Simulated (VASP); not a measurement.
Computed with PBE GGA, VASP's PBE PAW potentials (set 64) (plane waves; VASP 6.6.1).

The input files of a VASP run:

INCAR:
```
SYSTEM=TiN(110) slab
PREC=Normal; ENCUT=450; LREAL=Auto
LASPH=.TRUE.
EDIFF=1E-6; NELM=100; NELMIN=4
ALGO=Normal; LMAXMIX=4
ISMEAR=1; SIGMA=0.1
GGA=PE
LWAVE=.FALSE.; LCHARG=.FALSE.; LORBIT=11
LVHAR=.TRUE.
DIPOL=0.5 0.5 0.5
LDIPOL=.TRUE.; IDIPOL=3
```

File KPOINTS:
```
Automatic mesh
0
gamma
 9 7 1
```

### POSCAR
```
TiN(110) slab
1
    3.0045972811     0.0000000000     0.0000000000
    0.0000000000     4.2491418732     0.0000000000
    0.0000000000     0.0000000000    30.0553269356
Ti N
10 10
Direct
  0.0000000000   0.0000000000   0.2803764350
  0.5000000000   0.5000000000   0.3215272750
  0.0000000000   0.0000000000   0.3740886305
  0.5000000000   0.5000000000   0.4253892354
  0.0000000000   0.0000000000   0.4757084302
  0.5000000000   0.5000000000   0.5242915698
  0.0000000000   0.0000000000   0.5746107646
  0.5000000000   0.5000000000   0.6259113695
  0.0000000000   0.0000000000   0.6784727250
  0.5000000000   0.5000000000   0.7196235650
  0.5000000000   0.0000000000   0.3240481626
  0.0000000000   0.5000000000   0.2755542938
  0.5000000000   0.0000000000   0.4246435459
  0.0000000000   0.5000000000   0.3750538559
  0.5000000000   0.0000000000   0.5252467079
  0.0000000000   0.5000000000   0.4747532921
  0.5000000000   0.0000000000   0.6249461441
  0.0000000000   0.5000000000   0.5753564541
  0.5000000000   0.0000000000   0.7244457062
  0.0000000000   0.5000000000   0.6759518374
```

POTCAR, in this order: Ti_sv N (PBE.64 set). Program: vasp_std. Read from the step before: WAVECAR.

The run wrote:

OUTCAR:
```
 ion  position               nearest neighbor table
   1  0.000  0.000  0.280-  11 1.99  11 1.99  12 2.13  12 2.13   3 2.82   2 2.88   2 2.88   2 2.88
                             2 2.88
   2  0.500  0.500  0.322-  12 2.04  12 2.04  11 2.13  11 2.13  14 2.20  14 2.20   1 2.88   1 2.88
                             1 2.88   1 2.88
   3  0.000  0.000  0.374-  14 2.12  14 2.12  11 2.13  11 2.13  13 2.14  13 2.14   1 2.82
   4  0.500  0.500  0.425-  16 2.11  16 2.11  13 2.12  13 2.12  14 2.13  14 2.13
   5  0.000  0.000  0.476-  15 2.12  15 2.12  16 2.12  16 2.12  13 2.15  13 2.15
   6  0.500  0.500  0.524-  16 2.12  16 2.12  15 2.12  15 2.12  18 2.15  18 2.15
   7  0.000  0.000  0.575-  15 2.11  15 2.11  18 2.12  18 2.12  17 2.13  17 2.13
   8  0.500  0.500  0.626-  17 2.12  17 2.12  20 2.13  20 2.13  18 2.14  18 2.14  10 2.82
   9  0.000  0.000  0.678-  19 2.04  19 2.04  20 2.13  20 2.13  17 2.20  17 2.20  10 2.88  10 2.88
                            10 2.88  10 2.88
  10  0.500  0.500  0.720-  20 1.99  20 1.99  19 2.13  19 2.13   8 2.82   9 2.88   9 2.88   9 2.88
                             9 2.88
  11  0.500  0.000  0.324-   1 1.99   1 1.99   3 2.13   3 2.13   2 2.13   2 2.13
  12  0.000  0.500  0.276-   2 2.04   2 2.04   1 2.13   1 2.13
  13  0.500  0.000  0.425-   4 2.12   4 2.12   3 2.14   3 2.14   5 2.15   5 2.15
  14  0.000  0.500  0.375-   3 2.12   3 2.12   4 2.13   4 2.13   2 2.20   2 2.20
  15  0.500  0.000  0.525-   7 2.11   7 2.11   5 2.12   5 2.12   6 2.12   6 2.12
  16  0.000  0.500  0.475-   4 2.11   4 2.11   6 2.12   6 2.12   5 2.12   5 2.12
  17  0.500  0.000  0.625-   8 2.12   8 2.12   7 2.13   7 2.13   9 2.20   9 2.20
  18  0.000  0.500  0.575-   7 2.12   7 2.12   8 2.14   8 2.14   6 2.15   6 2.15
  19  0.500  0.000  0.724-   9 2.04   9 2.04  10 2.13  10 2.13
  20  0.000  0.500  0.676-  10 1.99  10 1.99   8 2.13   8 2.13   9 2.13   9 2.13
  LATTYP: Found a simple orthorhombic cell.
 ALAT       =     3.0045972811
 B/A-ratio  =     1.4142134455
 C/A-ratio  =    10.0031132707
 Subroutine PRICEL returns:
 Original cell was already a primitive cell.
 Subroutine GETGRP returns: Found  8 space group operations
The static configuration has the point symmetry C_2v.
 The point group associated with its full space group is D_2h.
The dynamic configuration has the point symmetry C_2v.
 Subroutine INISYM returns: Found  8 space group operations
 Subroutine IBZKPT returns following result:
 Found     20 irreducible k-points:

 Following reciprocal coordinates:
            Coordinates               Weight
  0.000000  0.000000  0.000000      1.000000
  0.111111  0.000000  0.000000      2.000000
  0.222222  0.000000  0.000000      2.000000
  0.333333  0.000000  0.000000      2.000000
  0.444444  0.000000  0.000000      2.000000
  0.000000  0.142857  0.000000      2.000000
  0.111111  0.142857  0.000000      4.000000
  0.222222  0.142857  0.000000      4.000000
  0.333333  0.142857  0.000000      4.000000
  0.444444  0.142857  0.000000      4.000000
  0.000000  0.285714  0.000000      2.000000
  0.111111  0.285714  0.000000      4.000000
  0.222222  0.285714  0.000000      4.000000
  0.333333  0.285714  0.000000      4.000000
  0.444444  0.285714  0.000000      4.000000
  0.000000  0.428571  0.000000      2.000000
  0.111111  0.428571  0.000000      4.000000
  0.222222  0.428571  0.000000      4.000000
  0.333333  0.428571  0.000000      4.000000
  0.444444  0.428571  0.000000      4.000000
   k-points           NKPTS =     20   k-points in BZ     NKDIM =     20   number of bands    NBANDS=    102
   number of dos      NEDOS =    301   number of ions     NIONS =     20
   total plane-waves  NPLWV =  61440
   dimension x,y,z NGX =    16 NGY =   24 NGZ =  160
   dimension x,y,z NGXF=    32 NGYF=   48 NGZF=  320
   ions per type =              10  10
   PREC   = normal    normal or accurate (medium, high low for compatibility)
   ISTART =      1    job   : 0-new  1-cont  2-samecut
   ICHARG =      0    charge: 1-file 2-atom 10-const
   ISPIN  =      1    spin polarized calculation?
   LNONCOLLINEAR =      F non collinear calculations
   LSORBIT =      F    spin-orbit coupling
   INIWAV =      1    electr: 0-lowe 1-rand  2-diag
   ENCUT  =  450.0 eV  33.07 Ry    5.75 a.u.   5.20  7.35 51.99*2*pi/ulx,y,z
...
```

**OSZICAR**
```
       N       E                     dE             d eps       ncg     rms          rms(c)
DAV:   1    -0.192215175431E+03   -0.19222E+03   -0.10478E-02  5992   0.620E-01    0.400E-01
DAV:   2    -0.192336715324E+03   -0.12154E+00   -0.52569E-01  5992   0.489E+00    0.219E+00
DAV:   3    -0.192210716287E+03    0.12600E+00   -0.30490E-01  5888   0.302E+00    0.178E-01
DAV:   4    -0.192211279278E+03   -0.56299E-03   -0.89858E-03  5352   0.313E-01    0.630E-02
DAV:   5    -0.192211281324E+03   -0.20459E-05   -0.46683E-04  5904   0.105E-01    0.223E-02
DAV:   6    -0.192211286558E+03   -0.52348E-05   -0.54969E-05  5872   0.449E-02    0.169E-02
DAV:   7    -0.192211284967E+03    0.15912E-05   -0.19366E-05  5248   0.329E-02    0.104E-02
DAV:   8    -0.192211284492E+03    0.47504E-06   -0.78950E-06  4376   0.231E-02
   1 F= -.19221128E+03 E0= -.19221119E+03  d E =-.296827E-03
```

File OUTCAR:
```
------------------------ aborting loop because EDIFF is reached ----------------------------------------
  FORCE on cell =-STRESS in cart. coord.  units (eV):
  Direction    XX          YY          ZZ          XY          YZ          ZX
  --------------------------------------------------------------------------------------
  Total        3.2314027    -12.1588866     -2.7281590      0.0000000      0.0000000      0.0000000
  in kB       13.4925087    -50.7686284    -11.3912478      0.0000000      0.0000000      0.0000000
  external PRESSURE =     -16.2224558 kB  Pullay stress =       0.0000000 kB
  volume of cell :      383.72
      direct lattice vectors                 reciprocal lattice vectors
     3.004597281  0.000000000  0.000000000     0.332823306  0.000000000  0.000000000
     0.000000000  4.249141873  0.000000000     0.000000000  0.235341636  0.000000000
     0.000000000  0.000000000 30.055326936     0.000000000  0.000000000  0.033271972
 POSITION                                       TOTAL-FORCE (eV/Angst)
 -----------------------------------------------------------------------------------
      0.00000      0.00000      8.42681         0.000000      0.000000      0.022437
      1.50230      2.12457      9.66361         0.000000      0.000000      0.015760
      0.00000      0.00000     11.24336         0.000000      0.000000      0.022947
      1.50230      2.12457     12.78521         0.000000      0.000000     -0.003792
      0.00000      0.00000     14.29757         0.000000      0.000000      0.002904
      1.50230      2.12457     15.75775         0.000000      0.000000     -0.002904
      0.00000      0.00000     17.27011         0.000000      0.000000      0.003792
      1.50230      2.12457     18.81197         0.000000      0.000000     -0.022947
      0.00000      0.00000     20.39172         0.000000      0.000000     -0.015760
      1.50230      2.12457     21.62852         0.000000      0.000000     -0.022437
      1.50230      0.00000      9.73937         0.000000      0.000000      0.021894
      0.00000      2.12457      8.28187         0.000000      0.000000      0.011602
      1.50230      0.00000     12.76280         0.000000      0.000000      0.012725
      0.00000      2.12457     11.27237         0.000000      0.000000      0.000333
      1.50230      0.00000     15.78646         0.000000      0.000000      0.001308
      0.00000      2.12457     14.26887         0.000000      0.000000     -0.001308
      1.50230      0.00000     18.78296         0.000000      0.000000     -0.000333
      0.00000      2.12457     17.29253         0.000000      0.000000     -0.012725
      1.50230      0.00000     21.77345         0.000000      0.000000     -0.011602
      0.00000      2.12457     20.31595         0.000000      0.000000     -0.021894
 -----------------------------------------------------------------------------------
    total drift:                                0.000000      0.000000      0.000000
  FREE ENERGIE OF THE ION-ELECTRON SYSTEM (eV)
  ---------------------------------------------------
  free  energy   TOTEN  =      -192.2112844922 eV

  energy  without entropy=     -192.2109876649  energy(sigma->0) =     -192.21118555

 total charge

# of ion       s       p       d       tot
------------------------------------------
    1        2.184   6.176   2.043  10.403
    2        2.192   6.237   1.955  10.385
    3        2.179   6.220   1.969  10.368
    4        2.183   6.227   1.949  10.359
    5        2.180   6.222   1.969  10.371
    6        2.180   6.222   1.969  10.371
    7        2.183   6.227   1.949  10.359
    8        2.179   6.220   1.969  10.368
    9        2.192   6.237   1.955  10.385
   10        2.184   6.176   2.043  10.403
   11        1.260   2.503   0.000   3.762
   12        1.270   2.387   0.000   3.656
   13        1.250   2.484   0.000   3.734
   14        1.251   2.473   0.000   3.724
   15        1.253   2.491   0.000   3.744
   16        1.253   2.491   0.000   3.744
   17        1.251   2.473   0.000   3.724
   18        1.250   2.484   0.000   3.734
   19        1.270   2.387   0.000   3.656
   20        1.260   2.503   0.000   3.762
--------------------------------------------------
tot         34.402  86.840  19.771 141.014
```
(Selected blocks of OUTCAR.)

At this cut-off the stress carries a Pulay error, which pulls relaxed volumes low.

The cell is a thin slab with vacuum, built from TiN (rock salt): (110) face.
